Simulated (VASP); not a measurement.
VASP runs on GaFe$_{3}$ (space group Fm-3m) share one base input (PBE GGA, plane waves, VASP's PBE PAW potentials (set 64)) and change the settings named in each case.

### POSCAR
```
GaFe3
5.783190
  0.0000000000   0.5000000000   0.5000000000
  0.5000000000   0.0000000000   0.5000000000
  0.5000000000   0.5000000000   0.0000000000
Ga Fe
1 3
Cartesian
  0.0000000000   0.0000000000   0.0000000000
  0.5000000000   0.5000000000   0.5000000000
  0.7500000000   0.7500000000   0.7500000000
  0.2500000000   0.2500000000   0.2500000000
```

### KPOINTS
```
Automatic mesh
0
Gamma
8 8 8
0 0 0
```

INCAR:
```
LREAL = .FALSE.   ! projection in real space or not
LCHARG = .FALSE.
ISMEAR = 1
ISIF = 2
LWAVE = .FALSE.
LMAXMIX = 4
LORBIT = 10
ALGO = Normal
PREC = Accurate
SIGMA = 0.1   ! width (eV)
SYSTEM = GaFe3
NELM = 100   ! most electronic steps
LASPH = .TRUE.
ENCUT = 400
ISPIN = 2
EDIFF = 1E-6   ! SCF stop (eV)
GGA = PE   ! PBE
```

POTCAR, in this order: Ga_d Fe (PBE.64 set). Program: vasp_std. The INCAR's line for the spin-polarised start is left out here.

```
change                                       E(σ→0) (eV/atom)  pressure (GPa)  −TS (eV)
-------------------------------------------  ----------------  --------------  --------
base run                                              -7.0046           -2.91    0.0008
ENCUT = 520, POTCAR Ga_d Fe_sv (PBE.64 set)           -7.0767             [?]    0.0007
ENCUT = 520, POTCAR Ga_d Fe_pv (PBE.64 set)           -7.0213             [?]    0.0007
ENCUT = 520, POTCAR Ga Fe (PBE.64 set)                -7.0151           -2.46    0.0007
ENCUT = 800, POTCAR Ga_h Fe (PBE.64 set)              -7.0043           -2.33    0.0008
ENCUT = 520                                           -7.0052           -2.32    0.0008
ENCUT = 800                                           -7.0049           -2.31    0.0008
```

Q: Fill in the missing entries.

A: 
- ENCUT = 520, POTCAR Ga_d Fe_sv (PBE.64 set), pressure (GPa): -4.61
- ENCUT = 520, POTCAR Ga_d Fe_pv (PBE.64 set), pressure (GPa): -2.34

Energies of different potentials or functionals have different zeros. The run has a spin-polarised start. The base run's pressure lies -0.59 GPa from that at 800 eV (Pulay error). Fe_sv, with its 3s and 3p semicore states, needs a higher cutoff than Fe or Fe_pv and was run at 520 eV only, so its much more negative pressure likely holds a Pulay error of its own and isn't to be read as an effect of the semicore states.

Left out are runs that ran out of time, are held back, or changed the cell or the kind of run, fixed moments of cells without a moment, rows past the twelfth, gaps on odd meshes, pressures of charged cells and columns that move by less than the noise.

The structure comes from a computed database's GaFe3 entry (Fm-3m); how it stands against other phases isn't given here. The cell was not relaxed at this level. The start was ferromagnetic (all Fe moments parallel); other spin orders were not tried.
